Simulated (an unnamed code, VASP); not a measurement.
# WO2: VASP beside the unnamed code

Aim: how closely do two programs agree when they are given the same cell, functional and k mesh? The cell is taken from a series of runs on this material, whose earlier steps may have relaxed, scaled, displaced or heated it; both programs get it as it stands.

Calculated with the unnamed code; plane waves, with VASP 6.6.1 beside it; LDA.

## Step 1: Set-up

The cell holds 3 atoms: 1 W and 2 O. Cell: a = 2.797 Å, b = 2.797 Å, c = 28.308 Å, α = 90.0°, β = 90.0°, γ = 120.0°. Vacuum lies along c.

## Step 2: VASP: zone-centre phonons, LDA

Second derivatives magnify differences that forces hide, and they need a tight electronic threshold.

Lines of VASP's logs that name or quote its potential files are left out.

INCAR

```
SYSTEM = WO2
PREC = Accurate
ENCUT = 600
EDIFF = 1E-08
NELM = 120
ISMEAR = 1
SIGMA = 0.2
LREAL = .FALSE.
ALGO = Normal
GGA = PW92
NBANDS = 15
LASPH = .TRUE.
LORBIT = 11
LWAVE = .FALSE.
LCHARG = .FALSE.
ISIF = 2
IBRION = 8
GGA_COMPAT = .FALSE.
NELMDL = -8
KPAR = 2
```

POSCAR

```
WO2
1.0
    2.7974662738      0.0000000000      0.0000000000
   -1.3987331369      2.4226768594      0.0000000000
    0.0000000000      0.0000000000     28.3080000000
W O
1 2
Direct
    0.0000000000      0.0000000000      0.3532570298
    0.3333333333      0.6666666667      0.3961763960
    0.6666666667      0.3333333333      0.3103376636
```

KPOINTS

```
Automatic mesh
0
Gamma
18 18 1
0 0 0
```

The projector-augmented-wave data sets are W and O (LDA family, release 64).

On the command line:

```sh
$ mpirun -np 2 vasp_std
```

Numbers of over 12 decimals in the logs are rounded to 6 here.

Output:

```text
[banner, memory and clock lines left out]
running    2 mpi-ranks, on    1 nodes
 distrk:  each k-point on    1 cores,    2 groups
 distr:  one band on    1 cores,    1 groups

 POSCAR found type information on POSCAR W O
 POSCAR found :  2 types and       3 ions
|                                                                             |
|               ----> ADVICE to this user running VASP <----                  |
|                                                                             |
|     You enforced a specific xc type in the INCAR file but a different       |
|     [... a line on the potential file left out ...]
|     I HOPE YOU KNOW WHAT YOU ARE DOING!                                     |
|                                                                             |

 LDA part: xc-table for (Slater(with rela. corr.)+PW92), standard interpolation
 POSCAR, INCAR and KPOINTS ok, starting setup
 FFT: planning ... GRIDC
 FFT: planning ... GRID_SOFT
 FFT: planning ... GRID
 WAVECAR not read
 entering main loop
       N       E                     dE             d eps       ncg     rms          rms(c)
DAV:   1     0.175722449621E+03    0.17572E+03   -0.71934E+03  1118   0.993E+02
DAV:   2    -0.125032571368E+02   -0.18823E+03   -0.17195E+03  1894   0.221E+02
DAV:   3    -0.345946563592E+02   -0.22091E+02   -0.21844E+02  1588   0.967E+01
DAV:   4    -0.349554729264E+02   -0.36082E+00   -0.35804E+00  1474   0.145E+01
DAV:   5    -0.349604839961E+02   -0.50111E-02   -0.50023E-02  1453   0.150E+00
DAV:   6    -0.349605651449E+02   -0.81149E-04   -0.81127E-04  1516   0.195E-01
DAV:   7    -0.349605674183E+02   -0.22734E-05   -0.22735E-05  1523   0.276E-02
DAV:   8    -0.349605674998E+02   -0.81486E-07   -0.81533E-07  1537   0.455E-03    0.410E+01
DAV:   9    -0.309309087721E+02    0.40297E+01   -0.17582E+01  1530   0.382E+01    0.137E+01
DAV:  10    -0.306970538261E+02    0.23385E+00   -0.41682E+00  1418   0.209E+01    0.141E+01
DAV:  11    -0.303790511007E+02    0.31800E+00   -0.68683E-01  1516   0.905E+00    0.392E+00
DAV:  12    -0.303714518983E+02    0.75992E-02   -0.66700E-02  1432   0.248E+00    0.993E-01
DAV:  13    -0.303715556963E+02   -0.10380E-03   -0.15773E-03  1558   0.341E-01    0.541E-01
DAV:  14    -0.303715150141E+02    0.40682E-04   -0.51379E-04  1271   0.185E-01    0.282E-01
[...]
DAV:  23    -0.303716390970E+02   -0.93150E-06   -0.18896E-08  1341   0.503E-04    0.585E-04
DAV:  24    -0.303716397911E+02   -0.69414E-06   -0.21279E-08  1274   0.524E-04    0.955E-05
DAV:  25    -0.303716399611E+02   -0.17002E-06   -0.22800E-09  1227   0.208E-04    0.227E-04
DAV:  26    -0.303716400103E+02   -0.49213E-07   -0.50347E-10  1220   0.131E-04    0.905E-05
DAV:  27    -0.303716400318E+02   -0.21472E-07   -0.98913E-11  1080   0.656E-05    0.353E-05
DAV:  28    -0.303716400510E+02   -0.19219E-07   -0.44190E-11  1038   0.501E-05    0.183E-05
DAV:  29    -0.303716400631E+02   -0.12082E-07    0.20418E-11  1101   0.430E-05    0.237E-05
DAV:  30    -0.303716400643E+02   -0.12171E-08    0.52400E-11  1248   0.191E-05
   1 F= -.30371640E+02 E0= -.30371452E+02  d E =-.563044E-03
 Linear response reoptimize wavefunctions to high precision
DAV:   1    -0.303716400647E+02   -0.32151E-09    0.58468E-11  1297   0.647E-06
DAV:   2    -0.303716400647E+02   -0.72760E-11    0.56450E-11  1234   0.257E-06
 Linear response DOF=           4
 Linear response progress:
  Degree of freedom:   1/  4
       N       E                     dE             d eps       ncg     rms          rms(c)
RMM:   1    -0.110005062610E+00   -0.11001E+00   -0.84505E-02  6157   0.211E+00
RMM:   2    -0.105064601481E+00    0.49405E-02   -0.47170E-03  4300   0.491E-01    0.176E-01
RMM:   3    -0.104544899817E+00    0.51970E-03   -0.30899E-04  4225   0.101E-01    0.101E-01
RMM:   4    -0.104450740497E+00    0.94159E-04   -0.37572E-04  4260   0.120E-01    0.118E-02
RMM:   5    -0.104501524290E+00   -0.50784E-04   -0.38383E-06  4637   0.121E-02    0.274E-03
RMM:   6    -0.104508005233E+00   -0.64809E-05   -0.33113E-07  4629   0.350E-03    0.691E-04
RMM:   7    -0.104507754927E+00    0.25031E-06   -0.16820E-08  4864   0.919E-04    0.221E-04
RMM:   8    -0.104507797057E+00   -0.42130E-07    0.34227E-09  4860   0.222E-04    0.411E-05
RMM:   9    -0.104507766726E+00    0.30331E-07    0.26626E-08  5063   0.551E-05    0.123E-05
RMM:  10    -0.104507790578E+00   -0.23852E-07    0.14400E-08  4878   0.237E-05    0.176E-06
RMM:  11    -0.104507793687E+00   -0.31090E-08    0.83554E-09  4920   0.105E-05    0.720E-07
 first order change of Fermi-energy  -0.82388E-04
 force on displaced ion       1 direction 1 : -14.473   0.000   0.000
 Linear response progress:
  Degree of freedom:   2/  4
       N       E                     dE             d eps       ncg     rms          rms(c)
RMM:   1    -0.174901598566E+00   -0.17490E+00   -0.30682E-02  2966   0.261E+00
RMM:   2    -0.162027405898E+00    0.12874E-01   -0.82612E-03  1796   0.729E-01    0.189E-01
RMM:   3    -0.159996782498E+00    0.20306E-02   -0.18264E-03  1882   0.248E-01    0.116E-01
RMM:   4    -0.159308879160E+00    0.68790E-03   -0.23279E-03  1912   0.321E-01    0.592E-02
RMM:   5    -0.159306461014E+00    0.24181E-05   -0.82186E-05  1948   0.589E-02    0.221E-02
RMM:   6    -0.159393449602E+00   -0.86989E-04   -0.15546E-05  1928   0.290E-02    0.447E-03
RMM:   7    -0.159386635111E+00    0.68145E-05   -0.12362E-06  1842   0.627E-03    0.297E-03
RMM:   8    -0.159379475835E+00    0.71593E-05   -0.12191E-05  2028   0.164E-02    0.173E-03
RMM:   9    -0.159381360360E+00   -0.18845E-05   -0.68849E-07  1935   0.344E-03    0.941E-04
RMM:  10    -0.159384093898E+00   -0.27335E-05   -0.11121E-06  2069   0.370E-03    0.516E-04
RMM:  11    -0.159384479015E+00   -0.38512E-06   -0.36640E-07  2049   0.195E-03    0.255E-04
RMM:  12    -0.159384661991E+00   -0.18298E-06   -0.54055E-07  2118   0.177E-03    0.120E-04
RMM:  13    -0.159384664100E+00   -0.21089E-08    0.13368E-06  2090   0.639E-04    0.736E-05
RMM:  14    -0.159384597180E+00    0.66920E-07    0.10940E-06  2068   0.336E-04    0.375E-05
RMM:  15    -0.159384578611E+00    0.18569E-07    0.34076E-07  2068   0.236E-04    0.139E-05
RMM:  16    -0.159384665723E+00   -0.87113E-07    0.15290E-07  2022   0.132E-04    0.101E-05
RMM:  17    -0.159384643920E+00    0.21803E-07    0.38407E-08  2040   0.101E-04    0.229E-06
RMM:  18    -0.159384637982E+00    0.59386E-08    0.37087E-08  2043   0.351E-05    0.130E-06
 first order change of Fermi-energy  -0.30841E-03
 force on displaced ion       1 direction 3 :  -0.000   0.000 -39.884
 Linear response progress:
  Degree of freedom:   3/  4
       N       E                     dE             d eps       ncg     rms          rms(c)
RMM:   1    -0.349713593205E+00   -0.34971E+00    0.28909E-01 10182   0.434E+00
RMM:   2    -0.344164190166E+00    0.55494E-02   -0.72430E-03  7463   0.675E-01    0.267E-01
RMM:   3    -0.345308751938E+00   -0.11446E-02   -0.46802E-04  7149   0.145E-01    0.153E-01
RMM:   4    -0.346950112764E+00   -0.16414E-02   -0.31499E-04  6710   0.129E-01    0.173E-02
RMM:   5    -0.346822891914E+00    0.12722E-03   -0.14394E-05  8312   0.264E-02    0.419E-03
RMM:   6    -0.346771371246E+00    0.51521E-04   -0.10908E-06  8095   0.693E-03    0.153E-03
RMM:   7    -0.346760102007E+00    0.11269E-04   -0.90772E-08  8602   0.206E-03    0.614E-04
RMM:   8    -0.346760067610E+00    0.34397E-07    0.13507E-07  9068   0.516E-04    0.175E-04
RMM:   9    -0.346759742001E+00    0.32561E-06   -0.69063E-08  8790   0.134E-04    0.341E-05
RMM:  10    -0.346759833343E+00   -0.91342E-07   -0.97625E-08  9007   0.426E-05    0.988E-06
RMM:  11    -0.346759795615E+00    0.37729E-07   -0.44357E-10  9005   0.213E-05    0.356E-06
RMM:  12    -0.346759819493E+00   -0.23878E-07   -0.28195E-08  8896   0.164E-05    0.221E-06
RMM:  13    -0.346759829404E+00   -0.99112E-08   -0.10085E-08  8798   0.140E-05    0.158E-06
 first order change of Fermi-energy  -0.73720E-04
 force on displaced ion       2 direction 1 :  -9.481  -0.085   0.126
 Linear response progress:
  Degree of freedom:   4/  4
       N       E                     dE             d eps       ncg     rms          rms(c)
RMM:   1    -0.415373384330E+00   -0.41537E+00    0.26604E-01  2253   0.433E+00
RMM:   2    -0.402724437881E+00    0.12649E-01   -0.68126E-03  1701   0.733E-01    0.650E-01
RMM:   3    -0.402961576623E+00   -0.23714E-03   -0.16899E-03  1861   0.282E-01    0.376E-01
RMM:   4    -0.404065316955E+00   -0.11037E-02   -0.84253E-04  1702   0.192E-01    0.121E-01
RMM:   5    -0.404070048873E+00   -0.47319E-05   -0.28147E-04  1883   0.114E-01    0.350E-02
RMM:   6    -0.403687473864E+00    0.38258E-03   -0.78391E-05  1864   0.633E-02    0.730E-03
RMM:   7    -0.403655948543E+00    0.31525E-04   -0.25657E-06  1927   0.102E-02    0.218E-03
RMM:   8    -0.403634347030E+00    0.21602E-04   -0.51473E-07  1825   0.349E-03    0.125E-03
RMM:   9    -0.403589153858E+00    0.45193E-04   -0.15291E-06  1951   0.500E-03    0.744E-04
RMM:  10    -0.403563667865E+00    0.25486E-04   -0.10786E-06  2022   0.392E-03    0.283E-04
RMM:  11    -0.403558659971E+00    0.50079E-05   -0.16833E-07  2052   0.138E-03    0.197E-04
RMM:  12    -0.403554111953E+00    0.45480E-05   -0.80123E-08  2085   0.895E-04    0.867E-05
RMM:  13    -0.403551586275E+00    0.25257E-05   -0.68457E-08  2123   0.645E-04    0.417E-05
RMM:  14    -0.403550649677E+00    0.93660E-06   -0.39734E-07  2065   0.217E-04    0.234E-05
RMM:  15    -0.403549986425E+00    0.66325E-06   -0.16226E-07  2087   0.216E-04    0.115E-05
RMM:  16    -0.403549740937E+00    0.24549E-06   -0.17914E-07  2030   0.123E-04    0.566E-06
RMM:  17    -0.403549671985E+00    0.68952E-07   -0.43214E-08  2053   0.664E-05    0.320E-06
RMM:  18    -0.403549617021E+00    0.54964E-07   -0.26480E-08  2053   0.611E-05    0.136E-06
RMM:  19    -0.403549598936E+00    0.18085E-07   -0.21951E-09  1927   0.295E-05    0.119E-06
RMM:  20    -0.403549584817E+00    0.14120E-07    0.96094E-10  1852   0.219E-05    0.714E-07
RMM:  21    -0.403549576214E+00    0.86025E-08   -0.71002E-10  1853   0.178E-05    0.247E-07
 first order change of Fermi-energy  -0.32633E+01
 force on displaced ion       2 direction 3 :   0.000  -0.000 -22.560
 Linear response finished
```

From OUTCAR (step 2):

```text
ion  position               nearest neighbor table
   1  0.000  0.000  0.353-   3 2.02   2 2.02   3 2.02   2 2.02   3 2.02   2 2.02
   2  0.333  0.667  0.396-   1 2.02   1 2.02   1 2.02
   3  0.667  0.333  0.310-   1 2.02   1 2.02   1 2.02

  LATTYP: Found a hexagonal cell.
 ALAT       =     2.7974662738
 C/A-ratio  =    10.1191568474

 Subroutine GETGRP returns: Found 12 space group operations
 (whereof  6 operations were pure point group operations)

The static configuration has the point symmetry C_3v.
 The point group associated with its full space group is D_3d.

 Found     37 irreducible k-points:

   k-points           NKPTS =     37   k-points in BZ     NKDIM =     37   number of bands    NBANDS=     15

   dimension x,y,z NGX =    24 NGY =   24 NGZ =  240
   dimension x,y,z NGXF=    48 NGYF=   48 NGZF=  480

   ENCUT  =  600.0 eV  44.10 Ry    6.64 a.u.   5.59  5.59 56.54*2*pi/ulx,y,z

   NELECT =      18.0000    total number of electrons

 k-points in reciprocal lattice and weights: Automatic mesh
   0.00000000  0.00000000  0.00000000       0.003
   0.05555556  0.00000000  0.00000000       0.019
   0.11111111  0.00000000  0.00000000       0.019
   0.16666667  0.00000000  0.00000000       0.019
   0.22222222  0.00000000  0.00000000       0.019
   0.27777778  0.00000000  0.00000000       0.019
   0.33333333  0.00000000  0.00000000       0.019
   0.38888889  0.00000000  0.00000000       0.019
   0.44444444  0.00000000  0.00000000       0.019
[...]
0.33333333  0.27777778  0.00000000       0.037
   0.33333333  0.33333333  0.00000000       0.006

 average (electrostatic) potential at core
       1 -51.9224       2 -82.0642       3 -82.0642

  Total        2.2836051      2.2836051      0.3155184      0.0000000      0.0000000     -0.0000000
  in kB       19.0704985     19.0704986      2.6349096      0.0000000      0.0000000     -0.0000000
  external PRESSURE =      13.5919689 kB  Pullay stress =       0.0000000 kB

  energy-cutoff  :      600.00
  volume of cell :      191.85
      direct lattice vectors                 reciprocal lattice vectors
     2.797466274  0.000000000  0.000000000     0.357466329  0.206383281  0.000000000
    -1.398733137  2.422676859  0.000000000     0.000000000  0.412766563  0.000000000
     0.000000000  0.000000000 28.308000000     0.000000000  0.000000000  0.035325703

 POSITION                                       TOTAL-FORCE (eV/Angst)
 -----------------------------------------------------------------------------------
      0.00000      0.00000     10.00000         0.000000      0.000000      0.000000
     -0.00000      1.61512     11.21496         0.000000      0.000000      0.165696
      1.39873      0.80756      8.78504        -0.000000     -0.000000     -0.165696
 -----------------------------------------------------------------------------------
    total drift:                                0.000000      0.000000      0.000011

 Eigenvectors and eigenvalues of the dynamical matrix
 ----------------------------------------------------

   1 f  =   19.609428 THz   123.209671 2PiTHz  654.100118 cm-1    81.098042 meV
             X         Y         Z           dx          dy          dz
      0.000000  0.000000 10.000000     0.000000   -0.000000    0.000000
     -0.000000  1.615118 11.214961     0.000000   -0.000000   -0.707107
      1.398733  0.807559  8.785039    -0.000000    0.000000    0.707107

   2 f  =   18.913135 THz   118.834734 2PiTHz  630.874289 cm-1    78.218408 meV
             X         Y         Z           dx          dy          dz
      0.000000  0.000000 10.000000     0.000000   -0.000000    0.384994
     -0.000000  1.615118 11.214961     0.000000   -0.000000   -0.652602
      1.398733  0.807559  8.785039    -0.000000    0.000000   -0.652602

   3 f  =   13.481408 THz    84.706183 2PiTHz  449.691357 cm-1    55.754597 meV
             X         Y         Z           dx          dy          dz
      0.000000  0.000000 10.000000    -0.000000    0.000000   -0.000000
     -0.000000  1.615118 11.214961    -0.000006   -0.707107   -0.000000
      1.398733  0.807559  8.785039     0.000006    0.707107   -0.000000

   4 f  =   13.481408 THz    84.706183 2PiTHz  449.691357 cm-1    55.754597 meV
             X         Y         Z           dx          dy          dz
      0.000000  0.000000 10.000000     0.000000    0.000000   -0.000000
     -0.000000  1.615118 11.214961     0.707107   -0.000006    0.000000
      1.398733  0.807559  8.785039    -0.707107    0.000006    0.000000

   5 f  =   11.275323 THz    70.844942 2PiTHz  376.104281 cm-1    46.630967 meV
             X         Y         Z           dx          dy          dz
      0.000000  0.000000 10.000000    -0.000003   -0.389033   -0.000000
     -0.000000  1.615118 11.214961     0.000005    0.651403   -0.000000
      1.398733  0.807559  8.785039     0.000005    0.651403   -0.000000

   6 f  =   11.275323 THz    70.844942 2PiTHz  376.104281 cm-1    46.630967 meV
             X         Y         Z           dx          dy          dz
      0.000000  0.000000 10.000000     0.389033   -0.000003    0.000000
     -0.000000  1.615118 11.214961    -0.651403    0.000005    0.000000
      1.398733  0.807559  8.785039    -0.651403    0.000005    0.000000

   7 f/i=    0.000821 THz     0.005156 2PiTHz    0.027375 cm-1     0.003394 meV
             X         Y         Z           dx          dy          dz
      0.000000  0.000000 10.000000     0.000000    0.000000   -0.922919
     -0.000000  1.615118 11.214961     0.000000    0.000000   -0.272232
      1.398733  0.807559  8.785039     0.000000    0.000000   -0.272232

   8 f/i=    0.048907 THz     0.307295 2PiTHz    1.631377 cm-1     0.202265 meV
             X         Y         Z           dx          dy          dz
      0.000000  0.000000 10.000000    -0.918651    0.068801   -0.000000
     -0.000000  1.615118 11.214961    -0.274320    0.020545   -0.000000
      1.398733  0.807559  8.785039    -0.274320    0.020545   -0.000000

   9 f/i=    0.048907 THz     0.307295 2PiTHz    1.631377 cm-1     0.202265 meV
             X         Y         Z           dx          dy          dz
      0.000000  0.000000 10.000000     0.068801    0.918651    0.000000
     -0.000000  1.615118 11.214961     0.020545    0.274320    0.000000
      1.398733  0.807559  8.785039     0.020545    0.274320    0.000000

 ELASTIC MODULI CONTR FROM IONIC RELAXATION (kBar)
 Direction    XX          YY          ZZ          XY          YZ          ZX
 --------------------------------------------------------------------------------
 XX        -549.1245      2.5945   -409.2902      0.0000    268.4886     -0.0000
 YY           2.5945   -549.1245   -409.2902      0.0000   -268.4886     -0.0000
 ZZ        -409.2902   -409.2902   -613.0257      0.0000      0.0000     -0.0000
 XY           0.0000      0.0000      0.0000   -275.8595      0.0000    298.2066
 YZ         268.4886   -268.4886      0.0000      0.0000   -261.3146     -0.0000
 ZX          -0.0000     -0.0000     -0.0000    298.2066     -0.0000   -322.3640
 --------------------------------------------------------------------------------
```

This run has no spin polarisation, so a moment on W, if there is one, isn't seen. The data set W keeps the semicore shell frozen, which is cheaper and a little less accurate.

[end of part 1 of 2]

[Lines on the potential files, build, host, timing and source positions are cut from VASP's logs without a mark.]

[Logs are printed without paths, hosts, clocks, repeated set-up lines and the standing remarks that a program may print on its own settings, such as how far it seeks lower states.]

[Hosts, paths, dates, database ids (printed as entryN), source tags and the programs' standing remarks are cut or masked in the printed files.]

[VASP runs that did not converge can be left out without a line of their own.]
